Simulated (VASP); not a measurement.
Mo (bcc) relaxed at rising pressure, in one space group throughout; other phases were not tried. The pressures are those reached. Method: LDA (Ceperley-Alder, Perdew-Zunger), VASP's LDA PAW potentials (set 64) (plane waves; VASP).

```csv
P (GPa),V (Å³/atom),k-mesh
-0.01,15.115,16×16×16
4.89,14.872,16×16×16
9.99,14.657,17×17×17
19.96,14.252,17×17×17
29.95,13.888,17×17×17
```

The change of mesh between 4.89 and 9.99 GPa leaves a small step in the series, which also shifts a fitted B0 and B′; these are fit parameters here, not converged elastic constants.

Question: Fit an equation of state and predict the volume at 44.77 GPa.

Answer: Least squares on the third-order Birch-Murnaghan form, P = (3B0/2)(y⁷ − y⁵)[1 + (3/4)(B′ − 4)(y² − 1)] with y = (V0/V)^(1/3), gives V0 = 15.111 Å³/atom, B0 = 309 GPa and B′ = 3.3, and so 13.413 Å³/atom. The run gave 13.412 Å³/atom, -0.0 % from the fit.
